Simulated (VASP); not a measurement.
Here is the system:

```yaml
crystal:
  lattice:
    - [6.48730, 0.00000, 0.00000]
    - [0.00000, 6.48730, 0.00000]
    - [0.00000, 0.00000, 6.45050]
  atoms:
    - { symbol: Mg, position: [0.00000, 0.00000, 0.00000] }
    - { symbol: Mg, position: [0.50000, 0.50000, 0.00000] }
    - { symbol: Te, position: [0.25000, 0.25000, 0.24499] }
    - { symbol: Te, position: [0.75000, 0.75000, 0.24499] }
    - { symbol: Te, position: [0.75000, 0.25000, 0.75501] }
    - { symbol: Te, position: [0.25000, 0.75000, 0.75501] }
    - { symbol: Hg, position: [0.50000, 0.00000, 0.50000] }
    - { symbol: Hg, position: [0.00000, 0.50000, 0.50000] }
```

All values below come from PBEsol GGA, VASP's PBE PAW potentials (set 64) (plane waves; VASP). Numerical set-up: 400 eV cut-off, 4×4×4 Γ-centred mesh, tetrahedra with Blöchl corrections, potentials Mg Te Hg.

The cores are frozen, which limits the accuracy of field gradients.

Question: Give the principal components of the electric field gradient (V/Å²) and the asymmetry η at each nucleus.

Answer: 
| atom | Vxx | Vyy | Vzz | η |
|---|---|---|---|---|
| Mg1 | -0.6 | -0.6 | 1.1 | 0.00 |
| Mg2 | -0.6 | -0.6 | 1.1 | 0.00 |
| Te3 | 166.1 | 9.2 | -175.3 | 0.90 |
| Te4 | 166.1 | 9.2 | -175.3 | 0.90 |
| Te5 | 166.1 | 9.2 | -175.3 | 0.90 |
| Te6 | 166.1 | 9.2 | -175.3 | 0.90 |
| Hg7 | 5.7 | 5.7 | -11.4 | 0.00 |
| Hg8 | 5.7 | 5.7 | -11.4 | 0.00 |

The structure was generated: Hg2Mg2Te4 was put into an ordered model structure (P-4m2), which need not be its known phase. It was relaxed first.
